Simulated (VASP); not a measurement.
MgSnSb2:

```
CELL_PARAMETERS angstrom
4.40320 0.00000 0.00000
-2.20160 3.81328 0.00000
0.00000 0.00000 7.15871
ATOMIC_POSITIONS crystal
Mg 0.33333 0.66667 0.96919
Sn 0.66667 0.33333 0.52518
Sb 0.33333 0.66667 0.35620
Sb 0.66667 0.33333 0.89943
```

The cell was built by a generator and needn't be a form met in nature.

The cell isn't the ideal one: hydrostatic strain -4.9%.

Base run:

| Property | Result |
| --- | --- |
| Program | VASP 6.6.1 |
| Functional | r2SCAN |
| Potentials or basis | VASP PAW PBE potentials, release 64 (Mg, Sn_d, Sb) |
| Cutoff | 520 eV |
| k mesh | 6 × 6 × 4 |
| Occupations | fermi-dirac, width 0.02 eV |
| Spin | no spin polarisation |

Its results: band gap on the k mesh none (metal or under the smearing width); pressure 7.8 GPa; largest force 0.041 eV/Å.

Task: The run is repeated on the same cell with these changes: functional from r2SCAN to PBE. What comes out?

Result: Band gap on the k mesh none (metal or under the smearing width); pressure 8.9 GPa; largest force 0.238 eV/Å.

Caveats: the PAW data sets were made with another functional, which shifts forces and pressure a little (some runs).

Wall-clock times with 4 atoms in the input: PBE single point, 50 s; r2SCAN single point, 3.1 min. They ran on one MPI rank of Intel Xeon Platinum 8375C (Ice Lake). Launch command: `mpirun -np 1 vasp_std > vasp.out`. Each time covers all that its run computed. The hosts were shared with other jobs.
